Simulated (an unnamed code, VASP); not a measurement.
# NaF: VASP beside the unnamed code

Wanted: the spread between two codes on one cell, functional and k mesh. The cell is generated by rule, not measured, and may not be a known phase. The structure shown is the end of the unnamed-code relaxation below.

Main program and level: unnamed code; plane waves, with VASP 6.6.1 beside it; r2SCAN.

The structure was built from a prototype and need not be the compound's stable phase.

## (1) Starting point

Symmetry: I4/mmm, No. 139, tetragonal system. Conventional cell: a = 3.348 Å, b = 3.348 Å, c = 4.544 Å, α = 90.00°, β = 90.00°, γ = 90.00°. Nearest to F lie 6 Na at 2.27 to 2.37 Å. Na has 6 F at 2.27 to 2.37 Å nearest. Farther neighbours and most contacts between anions are not listed.

Structure file:

```cif
data_structure
_symmetry_space_group_name_H-M 'I4/mmm'
_symmetry_Int_Tables_number 139
_cell_length_a 3.3480
_cell_length_b 3.3480
_cell_length_c 4.5437
_cell_angle_alpha 90.000
_cell_angle_beta 90.000
_cell_angle_gamma 90.000
_cell_volume 50.93
loop_
_atom_site_label
_atom_site_type_symbol
_atom_site_symmetry_multiplicity
_atom_site_Wyckoff_symbol
_atom_site_fract_x
_atom_site_fract_y
_atom_site_fract_z
_atom_site_occupancy
F1 F 2 a 0.00000 0.00000 0.00000 1
Na1 Na 2 b 0.00000 0.00000 0.50000 1
```

## (2) the unnamed code: relaxation, r2SCAN

The unnamed code runs on its default PAW (the set named soft_2) files.

This run makes the geometry at which the two programs are then compared.

Contents of input.yaml:

```yaml
crystal:
  lattice:
    - [3.348, 0.0, 0.0]
    - [0.0, 3.348, 0.0]
    - [0.0, 0.0, 4.6756490952]
  atoms:
    - { symbol: F, position: [0.0, 0.0, 0.0] }
    - { symbol: Na, position: [0.5, 0.5, 0.0] }
    - { symbol: F, position: [0.5, 0.5, 0.5] }
    - { symbol: Na, position: [0.0, 0.0, 0.5] }
kpoints:
  mp_grid: { grid: [8, 8, 6] }
scf:
  occupations: { method: fixed }
  max_iter: 120
hamiltonian:
  xc: r2scan
output: {}
relax:
  f_tol: 0.01
  max_steps: 40
  cell: { fix: [a, b, angles] }
```

On the command line:

```sh
$ dft run input.yaml --threads 4 --pin off --max-ram 10240MiB --backend cpu --events-out ev --progress --plain --runs-dir out
```

Numbers of over 12 decimals in the logs are rounded to 6 here.

Output:

```text
Engine: dft, aarch64-unknown-linux-gnu
Pseudopotentials: kind: paw
Pseudopotential: F, paw, valence charge 7, recommended cutoff 500 eV (meta_gga), F.paw
Pseudopotential: Na, paw, valence charge 9, recommended cutoff 500 eV (meta_gga), Na.paw
Functional definition: r2SCAN
  parameter k0 = 0.174
  parameter k1 = 0.065
  parameter a1 = 4.9479
  exchange = r2scan_x(k0 = k0, k1 = k1, a1 = a1)
  correlation = r2scan_c
Crystal: 4 atoms, lattice volume = 52.410 Å³
Basis set: ecut = 500 eV, 1321 PW (Γ), exchange–correlation on 100×100×144 points (64 copies of the dense FFT grid, shifted against one another)
Bands: 20, of which v1, the nominal top of the filled ones, is band 16 counted from 1 (15 counted from 0)
Symmetry: 32 space group operations
Space group: I4/mmm (ITA 139), of the structure as read, at distance tolerance 3.7e-5 Å
k-points: 60 of 384
Non-local potential: F, projectors of the file, l = 0: 2, l = 1: 2, l = 2: 1
Non-local potential: Na, projectors of the file, l = 0: 3, l = 1: 2, l = 2: 1
PAW form: soft (Blöchl's): semilocal exchange-correlation on the pseudo side does not see the compensation charge
PAW frozen core: F, regenerated for the run's functional (the file was generated under x = pbe(κ = 0.804, μ = 0.219515), c = pbe(β = 0.066725))
PAW frozen core: Na, regenerated for the run's functional (the file was generated under x = pbe(κ = 0.804, μ = 0.219515), c = pbe(β = 0.066725))
PAW one-centre angular grid: F, 302 points (default); XC on 160 Gauss nodes
PAW one-centre angular grid: Na, 302 points (default); XC on 339 of its mesh's 2595 points in the sphere
Initial density: superposition of atomic densities (neutral atoms: chi_scale 0, normalization atom), corrected by the library's trained network
Initial wavefunctions: pseudopotential atomic-orbital guess
Functional: x = r2scan, c = r2scan; τ floored in thin density (d = 2e-4 eV/Å³)
SCF iter   1: F=—  HF=-4602.636986 eV  |F-HF|=—  |Δ(HF+E_count)|=         —  Δρ=9.55e-3  dr2=3.07e-2  dr2_τ=5.12e-2  ethr=1.77e-3  ⟨swp⟩=4.3  Hψ=4922  notcnv=0  defer=114
preconditioner: auto → none  [insulator: Δε(μ)=7.083 eV  Ē_g=24.582 eV  n_scr=14 (ndim 8)  ℏωp=27.1 eV  f_vac=0.134  ε∞_Penn≈2.2]
SCF iter   2: F=—  HF=-4602.697978 eV  |F-HF|=—  |Δ(HF+E_count)|=   6.10e-2  Δρ=4.00e-3  dr2=2.28e-3  dr2_τ=1.03e-3  ethr=9.59e-5  ⟨swp⟩=3.0  Hψ=2892  notcnv=0  defer=118
SCF iter   3: F=—  HF=-4602.698127 eV  |F-HF|=—  |Δ(HF+E_count)|=   1.49e-4  Δρ=1.15e-3  dr2=5.37e-4  dr2_τ=9.11e-5  ethr=7.11e-6  ⟨swp⟩=2.0  Hψ=2162  notcnv=0  defer=118
SCF iter   4: F=—  HF=-4602.698059 eV  |F-HF|=—  |Δ(HF+E_count)|=   6.76e-5  Δρ=5.21e-4  dr2=3.35e-5  dr2_τ=1.05e-5  ethr=1.68e-6  ⟨swp⟩=2.0  Hψ=1634  notcnv=0  defer=112
SCF iter   5: F=—  HF=-4602.698061 eV  |F-HF|=—  |Δ(HF+E_count)|=   2.41e-6  Δρ=3.59e-5  dr2=1.10e-7  dr2_τ=8.07e-8  ethr=1.05e-7  ⟨swp⟩=3.0  Hψ=2150  notcnv=0
SCF iter   6: F=-4602.698062 eV  HF=-4602.698062 eV  |F-HF|=2.56e-9  |Δ(HF+E_count)|=   3.18e-7  Δρ=5.10e-6  dr2=5.12e-9  dr2_τ=1.08e-9  ethr=3.13e-10  ⟨swp⟩=4.0  Hψ=4307  notcnv=0
SCF 1 converged in 6 iterations: F = -4602.698062 eV  dr2 = 5.12e-9
  greatest PAW one-centre occupation: 1.000 electrons in one spin orbital (limit 2), on the Na atom at site 3 (counted from 0), in its partial waves of l = 0
relax step   1: F+E_penalty+E_count = -4602.69806179 eV  Δ(F+E_penalty+E_count) = +0.000e0 eV  max|allowed force component| = 2.791e-29 eV/Å  Δτ_max = 0.0000 Å  P = -3.511 GPa  Ω = 52.410 Å³  fix = [a, b, alpha, beta, gamma]  reactions: a -3.774, b -3.774 GPa  (6 SCF iters, dr2 threshold 1.00e-7 eV, accepted)
[...]
relax step   2: F+E_penalty+E_count = -4602.70537473 eV  Δ(F+E_penalty+E_count) = -7.313e-3 eV  max|allowed force component| = 5.072e-30 eV/Å  Δτ_max = 0.0000 Å  P = -3.164 GPa  Ω = 51.974 Å³  energy of the carried Pulay correction = +2.035e-4 eV  fix = [a, b, alpha, beta, gamma]  reactions: a -3.633, b -3.633 GPa  (5 SCF iters, dr2 threshold 4.00e-7 eV, accepted)
[...]
relax step   3: F+E_penalty+E_count = -4602.71312586 eV  Δ(F+E_penalty+E_count) = -7.751e-3 eV  max|allowed force component| = 4.869e-30 eV/Å  Δτ_max = 0.0000 Å  P = -1.928 GPa  Ω = 50.697 Å³  energy of the carried Pulay correction = +8.161e-4 eV  fix = [a, b, alpha, beta, gamma]  reactions: a -3.190, b -3.190 GPa  (5 SCF iters, dr2 threshold 4.00e-7 eV, accepted)
[...]
relax step   4: F+E_penalty+E_count = -4602.71344356 eV  Δ(F+E_penalty+E_count) = -3.177e-4 eV  max|allowed force component| = 9.702e-30 eV/Å  Δτ_max = 0.0000 Å  P = -2.180 GPa  Ω = 50.931 Å³  energy of the carried Pulay correction = +7.023e-4 eV  fix = [a, b, alpha, beta, gamma]  reactions: a -3.274, b -3.274 GPa  (4 SCF iters, dr2 threshold 4.00e-7 eV, accepted)
[...]
relax step   5: F+E_penalty+E_count = -4602.71263752 eV  Δ(F+E_penalty+E_count) = +8.060e-4 eV  max|allowed force component| = 1.151e-29 eV/Å  Δτ_max = 0.0000 Å  P = -2.169 GPa  Ω = 50.931 Å³  fix = [a, b, alpha, beta, gamma]  reactions: a -3.266, b -3.266 GPa  stress off target by 2.48e-2 GPa on what of the cell is left free  SCF on the basis re-selected at this cell (its energy is not comparable with the rows above)  (5 SCF iters)
basis re-selected at this cell: Δ(F+E_penalty+E_count) = +8.060e-4 eV, ΔP = +0.011 GPa vs the last step (what re-selecting the basis moved, of the pressure what is left beyond the Pulay correction that the steps carried, after the strain that the cell walked since its last selection, with what the two solves' SCF thresholds leave and, on support functions, any second-order correction that the steps lacked; it is no m [...]
SCF converged after 5 iterations
Free energy (F): -4602.712638 eV
Harris-Foulkes:  -4602.712638 eV  (|F-HF|=6.46e-11)
Internal energy: -4602.712638 eV  (E = F + TS)
E sigma→0 (E₀):  -4602.712638 eV
Fermi energy:    0.219025 eV
--- Per-component energies (eV) ---
  E_band       = -510.833656
  E_kinetic    = 660.878989
  E_local      = -3424.993806  (includes V_loc(G=0)·N_el)
  E_nonlocal   = 377.461121
  E_hartree    = 1219.569261
  E_xc         = -234.439290
  E_vxc        = -346.921417  (∫ρ·V_xc dr)
  E_paw        = -941.238566  (= ΣΔE_a)
  E_vpaw       = -244.024346  (= ΣTr[D̂ρ^β])
  E_aug_tail   = 0.002113  (compensation charges beyond the density's cutoff)
  E_vtau       = 27.624978  (kinetic-family band-sum trace: ∫τ·v_τ [+ j·A + Jᵃ·Aᵃ] dr)
  E_ewald      = -2259.837142
  E_core_change = -0.115318  (= ΣΔE_core)
  E_smearing   = -0.000000  (= −TS)
  E_closure    = -0.000000  (closes the sum)
  Σ components = -4602.712638   (vs F -4602.712638, Δ=0.00e0)
--- Forces (eV/Å), atoms counted from 1 ---
  atom   1  F     -0.00000000     0.00000000     0.00000000
  atom   2  Na    -0.00000000     0.00000000     0.00000000
  atom   3  F      0.00000000     0.00000000     0.00000000
  atom   4  Na    -0.00000000    -0.00000000    -0.00000000
  max |Σ_I F_I| component: 1.71e-29 eV/Å
--- Stress (GPa, compression-positive) ---
       -3.266038       0.000000      -0.000000
        0.000000      -3.266038       0.000000
       -0.000000       0.000000       0.024828
  P = ⅓ Tr σ = -2.1691 GPa (-21.691 kbar)
--- Relaxed structure (4 steps of the walk, 4 accepted, 1 SCFs on fresh bases) ---
  F+E_penalty+E_count = -4602.71263752 eV   max|allowed force component| = 1.151e-29 eV/Å   (the final SCF, on the basis selected at the relaxed cell)
  cell:  # Å, volume = 50.9305 Å³
    - [3.348, 0, 0]
    - [0, 3.348, 0]
    - [0, 0, 4.543676]
  atoms:
    - { symbol: F, position: [0, 0, 0] }
    - { symbol: Na, position: [0.5, 0.5, 0] }
    - { symbol: F, position: [0.5, 0.5, 0.500000] }
    - { symbol: Na, position: [0, 0, 0.500000] }
```

Elapsed: 8.6 s, on 4 threads of Arm Neoverse V1, shared host; peak memory 0.47 GiB.

## (3) VASP: single point, r2SCAN

The same cell, functional and mesh now go to VASP, with its own data sets.

Lines of VASP's logs that name or quote its potential files are left out.

Contents of INCAR:

```
SYSTEM = NaF
ALGO = Normal ; EDIFF = 1E-6
ENCUT = 520 ; ISIF = 2
ISMEAR = 0 ; LASPH = .TRUE.
LCHARG = .TRUE. ; LELF = .TRUE.
LMIXTAU = .TRUE. ; LREAL = .FALSE.
LVHAR = .TRUE. ; LWAVE = .FALSE.
METAGGA = R2SCAN ; NBANDS = 22
NELM = 60 ; PREC = Accurate
SIGMA = 0.01
```

Contents of POSCAR:

```
NaF
1.0
    3.3480000000      0.0000000000      0.0000000000
    0.0000000000      3.3480000000      0.0000000000
    0.0000000000      0.0000000000      4.5436760248
F Na
2 2
Direct
    0.0000000000      0.0000000000      0.0000000000
    0.5000000000      0.5000000000      0.5000000000
    0.5000000000      0.5000000000      0.0000000000
    0.0000000000      0.0000000000      0.5000000000
```

Contents of KPOINTS:

```
k-points
0
G
  8 8 6
  0 0 0
```

The projector-augmented-wave data sets are F and Na_pv (PBE family, release 64).

On the command line:

```sh
$ mpirun -np 1 vasp_std > vasp.out
```

Output:

```text
[banner, memory and clock lines left out]
POSCAR found type information on POSCAR F Na
 POSCAR found :  2 types and       4 ions
|                                                                             |
|                                                                             |
|     You enforced a specific xc type in the INCAR file but a different       |
|     [... a line on the potential file left out ...]
|     I HOPE YOU KNOW WHAT YOU ARE DOING!                                     |
|                                                                             |

 LDA part: xc-table for (None), standard interpolation
 POSCAR, INCAR and KPOINTS ok, starting setup
 FFT: planning ... GRIDC
 FFT: planning ... GRID_SOFT
 FFT: planning ... GRID
 WAVECAR not read
 entering main loop
N       E                     dE             d eps       ncg     rms          rms(c)
DAV:   1     0.290805041159E+03    0.29081E+03   -0.15306E+04  2660   0.163E+03
DAV:   2    -0.765981126474E+01   -0.29846E+03   -0.27953E+03  2790   0.460E+02
DAV:   3    -0.318052128916E+02   -0.24145E+02   -0.23993E+02  3138   0.126E+02
DAV:   4    -0.322307514060E+02   -0.42554E+00   -0.42541E+00  2928   0.186E+01
DAV:   5    -0.322377257941E+02   -0.69744E-02   -0.69741E-02  3138   0.238E+00    0.680E+00
DAV:   6    -0.267487023540E+02    0.54890E+01   -0.33001E+00  3344   0.160E+01    0.195E+00
DAV:   7    -0.244766232720E+02    0.22721E+01   -0.57015E-01  3042   0.968E+00    0.149E+00
DAV:   8    -0.289393446776E+02   -0.44627E+01   -0.72022E-01  2640   0.762E+00    0.742E-01
DAV:   9    -0.251412597682E+02    0.37981E+01   -0.25367E-01  2704   0.516E+00    0.265E-01
DAV:  10    -0.251844537151E+02   -0.43194E-01   -0.13274E-01  2652   0.351E+00    0.174E-01
DAV:  11    -0.250638203812E+02    0.12063E+00   -0.61788E-02  2652   0.253E+00    0.197E-01
DAV:  12    -0.250330570864E+02    0.30763E-01   -0.78100E-02  3080   0.371E+00    0.233E-01
DAV:  13    -0.251632081128E+02   -0.13015E+00   -0.55083E-02  2744   0.263E+00    0.696E-02
DAV:  14    -0.251654404451E+02   -0.22323E-02   -0.10504E-03  3162   0.293E-01    0.701E-02
[...]
DAV:  18    -0.251673453921E+02    0.45962E-04   -0.26842E-05  2706   0.566E-02    0.446E-03
DAV:  19    -0.251673740489E+02   -0.28657E-04   -0.85661E-05  2664   0.945E-02    0.143E-02
DAV:  20    -0.251674411024E+02   -0.67053E-04   -0.61037E-05  3090   0.896E-02    0.379E-03
DAV:  21    -0.251674379799E+02    0.31225E-05   -0.46966E-06  2772   0.203E-02    0.477E-03
DAV:  22    -0.251674456359E+02   -0.76561E-05   -0.17635E-06  2184   0.128E-02    0.289E-03
DAV:  23    -0.251674477032E+02   -0.20672E-05   -0.37645E-07  2300   0.655E-03    0.156E-03
DAV:  24    -0.251674492454E+02   -0.15423E-05   -0.34202E-08  1416   0.277E-03    0.118E-03
DAV:  25    -0.251674500910E+02   -0.84556E-06   -0.15732E-08  1410   0.263E-03
   1 F= -.25167450E+02 E0= -.25167450E+02  d E =-.806260E-48
```

Hardware: 1 MPI rank of an x86-64 processor (model not recorded), shared host.

OUTCAR, selected parts (step 3):

```text
 ion  position               nearest neighbor table
   1  0.000  0.000  0.000-   4 2.27   4 2.27
   2  0.500  0.500  0.500-   3 2.27   3 2.27
   3  0.500  0.500  0.000-   2 2.27   2 2.27
   4  0.000  0.000  0.500-   1 2.27   1 2.27

   2 primitive cells build up your supercell.

   2 primitive cells build up your supercell.

----------------------------------------------------------------------------------------

  volume of cell :      25.4653

  direct lattice vectors                    reciprocal lattice vectors
    -1.674000000 -1.674000000 -2.271838012     0.000000000 -0.298685783 -0.220086114
     1.674000000  1.674000000 -2.271838012     0.298685783  0.000000000 -0.220086114
     1.674000000 -1.674000000  2.271838012     0.298685783 -0.298685783  0.000000000

 Following reciprocal coordinates:
            Coordinates               Weight
  0.000000  0.000000  0.000000      1.000000
  0.125000  0.000000  0.000000      4.000000
  0.250000  0.000000  0.000000      4.000000
  0.375000  0.000000  0.000000      4.000000
  0.500000  0.000000  0.000000      2.000000
  0.125000  0.125000  0.000000      4.000000
  0.250000  0.125000  0.000000      8.000000
  0.375000  0.125000  0.000000      8.000000
  0.500000  0.125000  0.000000      4.000000
  0.250000  0.250000  0.000000      4.000000
  0.375000  0.250000  0.000000      8.000000
  0.500000  0.250000  0.000000      4.000000
  0.375000  0.375000  0.000000      4.000000
[...]
17      11.1595      0.00000
     18      11.1595      0.00000
     19      11.7323      0.00000
     20      11.7323      0.00000
     21      17.9303      0.00000
     22      17.9303      0.00000

 k-point    16 :       0.0000    0.0000    0.1667
  band No.  band energies     occupation
      1     -23.1553      2.00000
      2     -23.0034      2.00000
      3     -22.4385      2.00000
      4     -22.4385      2.00000
      5     -22.3933      2.00000
      6     -22.3933      2.00000
      7     -22.3429      2.00000
      8     -22.2864      2.00000
      9      -3.9834      2.00000
     10      -3.2310      2.00000
     11      -3.2310      2.00000
     12      -2.9844      2.00000
     13      -2.8538      2.00000
     14      -2.8538      2.00000
     15       4.5466      0.00000
     16       9.8387      0.00000
     17      10.9397      0.00000
     18      13.6035      0.00000
     19      15.6576      0.00000
     20      16.7936      0.00000
     21      16.7936      0.00000
     22      17.5973      0.00000

 k-point    17 :       0.1250    0.0000    0.1667
  band No.  band energies     occupation
      1     -23.1955      2.00000
      2     -23.0624      2.00000
      3     -22.4514      2.00000
      4     -22.4352      2.00000
      5     -22.3935      2.00000
      6     -22.3864      2.00000
      7     -22.2662      2.00000
      8     -22.2440      2.00000
      9      -3.9560      2.00000
     10      -3.3212      2.00000
     11      -3.2227      2.00000
     12      -3.1584      2.00000
     13      -2.8743      2.00000
     14      -2.8661      2.00000
     15       4.8781      0.00000
     16       9.9717      0.00000
     17      10.9181      0.00000
     18      13.7463      0.00000
     19      14.7554      0.00000
     20      16.9818      0.00000
     21      17.2188      0.00000
     22      17.3761      0.00000

 k-point    18 :       0.2500    0.0000    0.1667
  band No.  band energies     occupation
      1     -23.2762      2.00000
      2     -23.1820      2.00000
      3     -22.4497      2.00000
      4     -22.4265      2.00000
      5     -22.3946      2.00000
      6     -22.3873      2.00000
      7     -22.1403      2.00000
      8     -22.1370      2.00000
      9      -3.9310      2.00000
     10      -3.5258      2.00000
     11      -3.4653      2.00000
     12      -3.1966      2.00000
     13      -2.9388      2.00000
     14      -2.9300      2.00000
     15       5.7553      0.00000
     16      10.1554      0.00000
     17      10.7499      0.00000
     18      13.4156      0.00000
     19      14.2042      0.00000
     20      17.4206      0.00000
     21      17.5120      0.00000
     22      17.5265      0.00000

 [... further k-points ...]

------------------------ aborting loop because EDIFF is reached ----------------------------------------

  FORCE on cell =-STRESS in cart. coord.  units (eV):
  Direction    XX          YY          ZZ          XY          YZ          ZX
  --------------------------------------------------------------------------------------
  augment   127.52575   127.52575   127.77797     0.00000     0.00000    -0.00000
  -------------------------------------------------------------------------------------
  Total       -1.1784637     -1.1784637     -0.1269076      0.0000000      0.0000000      0.0000000
  in kB      -37.0722139    -37.0722139     -3.9922705      0.0000000      0.0000000      0.0000000
  external PRESSURE =     -26.0455661 kB  Pullay stress =       0.0000000 kB

 VOLUME and BASIS-vectors are now :
 -----------------------------------------------------------------------------
  energy-cutoff  :      520.00
  volume of cell :       50.93
      direct lattice vectors                 reciprocal lattice vectors
     3.348000000  0.000000000  0.000000000     0.298685783  0.000000000  0.000000000
     0.000000000  3.348000000  0.000000000     0.000000000  0.298685783  0.000000000
     0.000000000  0.000000000  4.543676025     0.000000000  0.000000000  0.220086114

 POSITION                                       TOTAL-FORCE (eV/Angst)
 -----------------------------------------------------------------------------------
      0.00000      0.00000      0.00000        -0.000000     -0.000000     -0.000000
      1.67400      1.67400      2.27184         0.000000      0.000000      0.000000
      1.67400      1.67400      0.00000         0.000000      0.000000     -0.000000
      0.00000      0.00000      2.27184        -0.000000     -0.000000      0.000000
 -----------------------------------------------------------------------------------
    total drift:                                0.000000      0.000000      0.000000

  FREE ENERGIE OF THE ION-ELECTRON SYSTEM (eV)
  ---------------------------------------------------
  free  energy   TOTEN  =       -25.1674500910 eV

  energy  without entropy=      -25.1674500910  energy(sigma->0) =      -25.16745009

[... 6 further parts left out ...]
```

The run ends at a pressure of -2.60 GPa.

## (4) Comparison

Known differences besides the potentials themselves: VASP keeps PBE cores, the unnamed code makes them for the functional; fixed occupations in the unnamed code, narrow Gaussian smearing in VASP; the data sets hold 32 valence electrons in the unnamed code (on its default PAW (the set named soft_2) files) and 28 in VASP; the cutoff is 500 eV in the unnamed code and 520 eV in VASP; the unnamed code's pressure holds a Pulay correction, VASP's none. Total energies have different zeros and are not compared.

Both answers:

```
              quantity  unnamed  VASP  difference
        pressure (GPa)   -2.17  -2.60       +0.44
gap on the k mesh (eV)   7.001  7.035      -0.034
```

A gap on the mesh is an upper bound, since the band edges may lie between its points.

## (5) Outcome

| Property | Result |
| --- | --- |
| difference in gap on the k mesh (single point, r2SCAN) | -0.034 eV |

What this shows: The difference in gap on the k mesh is -0.034 eV (single point, r2SCAN), within the 0.08 eV picked in this series as the mark of a large difference. The data sets hold unlike numbers of valence electrons (32 in the unnamed code and 28 in VASP), so part of the differences may come from the potentials. 1 further pair of this series is not shown here. How closely two codes agree says nothing of how well the functional describes the real material.

[Lines on the potential files, build, host, timing and source positions are cut from VASP's logs without a mark.]

[Logs are printed without paths, hosts, clocks, repeated set-up lines and the standing remarks that a program may print on its own settings, such as how far it seeks lower states.]

[Hosts, paths, dates, database ids (printed as entryN), source tags and the programs' standing remarks are cut or masked in the printed files.]

[VASP runs that did not converge can be left out without a line of their own.]
